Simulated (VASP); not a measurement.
Method: PBE GGA, VASP's PBE PAW potentials (set 64) (plane waves; VASP).

Input for VASP

**INCAR**
```
SYSTEM=LiTaO3
PREC=Accurate; ENCUT=400; LREAL=.FALSE.
LASPH=.TRUE.
EDIFF=1E-6; NELM=100; ALGO=Normal
LMAXMIX=6
ISMEAR=0; SIGMA=0.01
GGA=PE
ISIF=2
LWAVE=.FALSE.; LCHARG=.FALSE.
```

### POSCAR
```
LiTaO3
1
    2.5669800000     1.4820470000     4.6054330000
   -2.5669800000     1.4820470000     4.6054330000
    0.0000000000    -2.9640930000     4.6054330000
Li Ta O
2 2 6
Direct
  0.7280450000   0.7125590000   0.7167880000
  0.2214570000   0.1994620000   0.2303230000
 -0.0047760000   0.0085420000  -0.0006840000
  0.5051640000   0.4972070000   0.5013760000
  0.7734780000   0.3876000000   0.1281490000
  0.1360540000   0.7754580000   0.3773500000
  0.3839070000   0.1488280000   0.7575810000
  0.6336650000   0.8891340000   0.2773880000
  0.8759740000   0.2752330000   0.6480800000
  0.2706590000   0.6296030000   0.8872750000
```

**KPOINTS**
```
Automatic mesh
0
gamma
 4 4 4
0 0 0
```

POTCAR, in this order: Li_sv Ta_pv O (PBE.64 set). Program: vasp_std.

The run wrote:

**OUTCAR**
```
 ion  position               nearest neighbor table
   1  0.728  0.713  0.717-   5 1.99   6 2.01   7 2.09   9 2.24   8 2.28   3 2.99   4 3.01   3 3.05
  LATTYP: Found a trigonal (rhomboedric) cell.
 ALAT       =     5.4768478843
 COS(alpha) =     0.5606469389
 Subroutine PRICEL returns:
 Original cell was already a primitive cell.
 Subroutine GETGRP returns: Found  1 space group operations
The static configuration has the point symmetry C_1 .
The dynamic configuration has the point symmetry C_1 .
 Subroutine INISYM returns: Found  1 space group operations
 Subroutine IBZKPT returns following result:
 Found     36 irreducible k-points:

 Following reciprocal coordinates:
            Coordinates               Weight
  0.000000  0.000000  0.000000      1.000000
  0.250000  0.000000 -0.000000      2.000000
  0.000000  0.250000 -0.000000      2.000000
  0.000000  0.000000  0.250000      2.000000
  0.500000  0.000000 -0.000000      1.000000
  0.000000  0.500000 -0.000000      1.000000
  0.000000  0.000000  0.500000      1.000000
  0.250000  0.250000 -0.000000      2.000000
 -0.250000 -0.000000 -0.250000      2.000000
  0.000000  0.250000  0.250000      2.000000
  0.500000  0.250000 -0.000000      2.000000
  0.500000  0.000000 -0.250000      2.000000
  0.000000  0.500000  0.250000      2.000000
 -0.250000  0.500000 -0.000000      2.000000
  0.250000  0.000000  0.500000      2.000000
  0.000000 -0.250000  0.500000      2.000000
 -0.250000  0.250000  0.000000      2.000000
  0.250000  0.000000 -0.250000      2.000000
 -0.000000 -0.250000  0.250000      2.000000
  0.500000  0.500000 -0.000000      1.000000
  0.500000  0.000000  0.500000      1.000000
  0.000000  0.500000  0.500000      1.000000
  0.250000  0.250000  0.250000      2.000000
  0.500000  0.250000  0.250000      2.000000
...
```

File OSZICAR:
```
       N       E                     dE             d eps       ncg     rms          rms(c)
DAV:   1     0.539989478444E+03    0.53999E+03   -0.30788E+04  2752   0.148E+03
DAV:   2    -0.573956244571E+02   -0.59739E+03   -0.57771E+03  3372   0.434E+02
DAV:   3    -0.986865303960E+02   -0.41291E+02   -0.41115E+02  3744   0.115E+02
DAV:   4    -0.100600134393E+03   -0.19136E+01   -0.19116E+01  4314   0.204E+01
DAV:   5    -0.100779321342E+03   -0.17919E+00   -0.17918E+00  3590   0.339E+00    0.539E+01
DAV:   6    -0.845424017108E+02    0.16237E+02   -0.79412E+01  3026   0.522E+01    0.210E+01
DAV:   7    -0.844225948892E+02    0.11981E+00   -0.39185E+00  3170   0.109E+01    0.124E+01
DAV:   8    -0.843582614581E+02    0.64333E-01   -0.57776E-01  3284   0.490E+00    0.117E+00
DAV:   9    -0.843539453904E+02    0.43161E-02   -0.51179E-02  3662   0.129E+00    0.303E-01
DAV:  10    -0.843545685083E+02   -0.62312E-03   -0.85560E-03  3246   0.637E-01    0.950E-02
DAV:  11    -0.843547737087E+02   -0.20520E-03   -0.11488E-03  3138   0.212E-01    0.512E-02
DAV:  12    -0.843548269941E+02   -0.53285E-04   -0.12103E-04  3452   0.673E-02    0.125E-02
DAV:  13    -0.843548357487E+02   -0.87545E-05   -0.23026E-05  3254   0.302E-02    0.687E-03
DAV:  14    -0.843548361685E+02   -0.41983E-06   -0.26193E-06  2272   0.114E-02
   1 F= -.84354836E+02 E0= -.84354836E+02  d E =-.897862E-22
```

OUTCAR:
```
------------------------ aborting loop because EDIFF is reached ----------------------------------------
  FORCE on cell =-STRESS in cart. coord.  units (eV):
  Direction    XX          YY          ZZ          XY          YZ          ZX
  --------------------------------------------------------------------------------------
  Total        0.3698277      2.5679875      0.6629609     -1.4762279      0.1828115      0.9347228
  in kB        5.6364276     39.1378901     10.1039778    -22.4987250      2.7861719     14.2458162
  external PRESSURE =      18.2927652 kB  Pullay stress =       0.0000000 kB
  volume of cell :      105.13
      direct lattice vectors                 reciprocal lattice vectors
     2.566980000  1.482047000  4.605433000     0.194781416  0.112457098  0.072378275
    -2.566980000  1.482047000  4.605433000    -0.194781416  0.112457098  0.072378275
     0.000000000 -2.964093000  4.605433000     0.000000000 -0.224914195  0.072378299
  FREE ENERGIE OF THE ION-ELECTRON SYSTEM (eV)
  ---------------------------------------------------
  free  energy   TOTEN  =       -84.3548361685 eV

  energy  without entropy=      -84.3548361685  energy(sigma->0) =      -84.35483617
```
(Selected blocks of OUTCAR.)

At this cut-off the stress carries a Pulay error, which pulls relaxed volumes low.

The structure comes from a computed database's LiTaO3 entry; how it stands against other phases isn't given here. The cell was not relaxed at this level, atoms are displaced from their ideal sites.
